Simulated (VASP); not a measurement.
# LuAs (F-43m) in VASP: settings compared, part 2 of 2

VASP 6.6.1. The steps go on from the part before.

### 3 Single point, HSE06

POSCAR reads:

```
LuAs
1.0
    0.0000000000      3.1553796755      3.1553796755
    3.1553796755      0.0000000000      3.1553796755
    3.1553796755      3.1553796755      0.0000000000
Lu As
1 1
Direct
    0.0000000000      0.0000000000      0.0000000000
    0.2500000000      0.2500000000      0.2500000000
```

INCAR.step1 reads:

```
PREC = Accurate
ENCUT = 520
EDIFF = 1E-5
ISMEAR = 0
SIGMA = 0.01
LREAL = F
LASPH = T
NELM = 100
ALGO = Normal
ISIF = 2
LWAVE = T
LCHARG = F
GGA = PE
NBANDS = 22
```

INCAR.step2 reads:

```
PREC = Accurate
ENCUT = 520
EDIFF = 1E-6
ISMEAR = 0
SIGMA = 0.01
LREAL = F
LASPH = T
NELM = 100
ALGO = Normal
ISIF = 2
LWAVE = F
LCHARG = F
GGA = PE
LHFCALC = T
HFSCREEN = 0.2079
PRECFOCK = Normal
ISTART = 1
NBANDS = 22
```

KPOINTS reads:

```
Automatic mesh
0
Gamma
  4 4 4
```

Potentials or basis: VASP PAW PBE potentials, release 64 (Lu, As).

Run with:

```bash
$ cat potpaw_PBE.64/Lu/POTCAR potpaw_PBE.64/As/POTCAR > POTCAR
$ cp INCAR.step1 INCAR
$ mpirun -np 1 vasp_std > vasp.out
$ cp INCAR.step2 INCAR
$ mpirun -np 1 vasp_std > vasp.out
```

OUTCAR:

```text
PREC = Accurate
   ENCUT = 520
   EDIFF = 1E-6
   ISMEAR = 0
   LREAL = F
   LASPH = T
   NELM = 100
   ISIF = 2
   GGA = PE
   LHFCALC = T
   HFSCREEN = 0.2079
   PRECFOCK = Normal
   ISTART = 1

 ion  position               nearest neighbor table
   1  0.000  0.000  0.000-   2 2.73   2 2.73   2 2.73   2 2.73
   2  0.250  0.250  0.250-   1 2.73   1 2.73   1 2.73   1 2.73

  LATTYP: Found a face centered cubic cell.
 ALAT       =     6.3107593510

  Lattice vectors:

 A1 = (   0.0000000000,   3.1553796755,   3.1553796755)
 A2 = (   3.1553796755,   0.0000000000,   3.1553796755)
 A3 = (   3.1553796755,   3.1553796755,   0.0000000000)

Analysis of symmetry for initial positions (statically):
=====================================================================
 Subroutine PRICEL returns:
 Original cell was already a primitive cell.

 Routine SETGRP: Setting up the symmetry group for a
 face centered cubic supercell.

 Subroutine GETGRP returns: Found 24 space group operations
 (whereof 24 operations were pure point group operations)
 out of a pool of 48 trial point group operations.

The static configuration has the point symmetry T_d .

Analysis of symmetry for dynamics (positions and initial velocities):
=====================================================================
 Subroutine PRICEL returns:
 Original cell was already a primitive cell.

 Routine SETGRP: Setting up the symmetry group for a
 face centered cubic supercell.

 Subroutine GETGRP returns: Found 24 space group operations
 (whereof 24 operations were pure point group operations)
 out of a pool of 48 trial point group operations.
[... 102 lines left out ...]
   IMIX   =      1    mixing-type and parameters
     AMIX     =   0.40;   BMIX     =  1.00
     AMIX_MAG =   1.60;   BMIX_MAG =  1.00
  volume/ion in A,a.u.               =      31.42       212.01
  Fermi-wavevector in a.u.,A,eV,Ry     =   1.279539  2.417979 22.275741  1.637221
  Thomas-Fermi vector in A             =   2.412019
   LORBIT       =      0    0 simple, 1 ext, 2 COOP (PROOUT), +10 PAW based schemes
   GGA     = PE    functional components
   LHFCALC =     T    Hartree Fock is set to
   PRECFOCK=normal    Normal, Fast or Accurate (Low or Medium for compatibility)
   ENCUT4O =  -1.0   cutoff for four orbital integrals eV
   NKREDX  =     1    reduce k-point grid by
   NKREDY  =     1    reduce k-point grid by
   NKREDZ  =     1    reduce k-point grid by
   AEXX    =    0.2500 exact exchange contribution
   HFSCREEN=    0.2079 screening length (either q_TF or 0.3 A-1)
   HFSCREENC=   0.2079 screening length for correlation (either q_TF or 0.3 A-1)
   ENCUTFOCK=  -1.0 apply spherical cutoff to Coloumb kernel
   IVDW    =     0    specifies the selected vdW correction
   LEPSILON=     F    determine dielectric tensor
   LRPA    =     F    only Hartree local field effects (RPA)
 non-spin polarized calculation
 Gauss-broadening in eV      SIGMA  =   0.01
  energy-cutoff  :      520.00
  volume of cell :       62.83
 maximum number of plane-waves:      1708
 NGX is ok and might be reduce to    36
  NGX = 28; NGY = 28; NGZ = 28

 number of electron      29.9999999 magnetization

 Free energy of the ion-electron system (eV)
  ---------------------------------------------------
  ext. energy  EPLUGINS =         0.00000000
  ---------------------------------------------------
  free energy    TOTEN  =       -12.85159834 eV

  energy without entropy =      -12.85159834  energy(sigma->0) =      -12.85159834

 E-fermi :   0.2442     XC(G=0):  -7.5012

 val. band max:        0.1629363004   @ k =   0.5000   0.5000   0.0000
 cond. band min:       2.5341266492   @ k =   0.5000   0.5000   0.0000
 fundamental gap:      2.3711903488
 Fermi energy:         0.2441582554

 k-point     1 :       0.0000    0.0000    0.0000
  band No.  band energies     occupation
      1     -57.9864      2.00000
      2     -27.2954      2.00000
      3     -27.2954      2.00000
      4     -27.2954      2.00000
      5     -10.2092      2.00000
      6      -6.5180      2.00000
[... 189 lines left out ...]
     21      10.2971      0.00000
     22      10.5474      0.00000

------------------------ aborting loop because EDIFF is reached ----------------------------------------

  FORCE on cell =-STRESS in cart. coord.  units (eV):
  Direction    XX          YY          ZZ          XY          YZ          ZX
  --------------------------------------------------------------------------------------
  -------------------------------------------------------------------------------------
  Total        0.4296891      0.4296891      0.4296891      0.0000000      0.0000000     -0.0000000
  in kB       10.9567077     10.9567077     10.9567077      0.0000000      0.0000000     -0.0000000
  external PRESSURE =      10.9567077 kB  Pullay stress =       0.0000000 kB

 VOLUME and BASIS-vectors are now :
 -----------------------------------------------------------------------------
  energy-cutoff  :      520.00
  volume of cell :       62.83
      direct lattice vectors                 reciprocal lattice vectors
     0.000000000  3.155379675  3.155379675    -0.158459536  0.158459536  0.158459536
     3.155379675  0.000000000  3.155379675     0.158459536 -0.158459536  0.158459536
     3.155379675  3.155379675  0.000000000     0.158459536  0.158459536 -0.158459536

 POSITION                                       TOTAL-FORCE (eV/Angst)
 -----------------------------------------------------------------------------------
      0.00000      0.00000      0.00000         0.000000      0.000000      0.000000
      1.57769      1.57769      1.57769        -0.000000     -0.000000     -0.000000
 -----------------------------------------------------------------------------------
    total drift:                                0.000044     -0.000039     -0.000004

  FREE ENERGIE OF THE ION-ELECTRON SYSTEM (eV)
  ---------------------------------------------------
  free  energy   TOTEN  =       -12.8515983375 eV

  energy  without entropy=      -12.8515983375  energy(sigma->0) =      -12.85159834
```

Wall time 40 min (1 thread of Intel Xeon Platinum 8375C at 2.90GHz (Ice Lake), shared host); peak memory 0.34 GiB.

What came out:

```yaml
Free_energy: -12.8516 eV
Pressure: 1.1 GPa
Band_gap_on_the_k_mesh: 2.37 eV, direct
```

Levels at points of the mesh, in eV from the valence-band top:
| k point | band 11 | band 12 | band 13 | band 14 | band 15 | band 16 | band 17 | band 18 | band 19 | band 20 |
| --- | --- | --- | --- | --- | --- | --- | --- | --- | --- | --- |
| (0.00, 0.00, 0.00) | -6.66 | -6.63 | -0.63 | -0.63 | -0.63 | 3.40 | 4.83 | 4.83 | 8.59 | 8.59 |
| (0.50, 0.00, 0.00) | -6.66 | -6.64 | -2.33 | -0.32 | -0.32 | 4.43 | 5.16 | 5.16 | 6.13 | 6.60 |
| (0.50, 0.50, 0.00) | -6.67 | -6.64 | -2.53 | 0.00 | 0.00 | 2.37 | 4.09 | 5.97 | 5.97 | 6.06 |

Caveat: the k mesh is coarse (spacing up to 0.43 Å⁻¹), so the values aren't converged, least of all with exact exchange; the PAW data sets were made with another functional, which shifts forces and pressure a little; spin-orbit coupling is left out, which moves the levels of the heavy elements. A k mesh can miss the band edges.
